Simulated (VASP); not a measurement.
A 71-atom supercell of AlN (wurtzite) holds C on the N site with a neighbouring Al vacancy in charge state +1. It is relaxed twice, with the total moment held at 1 and at 3 μB. Method: PBE GGA, VASP's PBE PAW potentials (set 64) (plane waves; VASP). Run with PREC = Normal, LREAL = Auto, ISYM = 0, NELECT = 283.0, EDIFF = 1E-5, 400 eV cut-off, 1×1×1 Γ-centred mesh, Gaussian smearing of 0.050 eV, potentials Al N C.

The cell is charged, with a uniform compensating background. The supercell is sampled at Γ alone, which is coarse: total energies, pressure and levels can be off, energies of defects by several tenths of an eV.

### Question
Which spin state lies lower, and by how much?

### Answer
The state with 1 μB lies lower, by 0.13 eV.

The cell is a supercell with a defect, built from AlN (wurtzite).
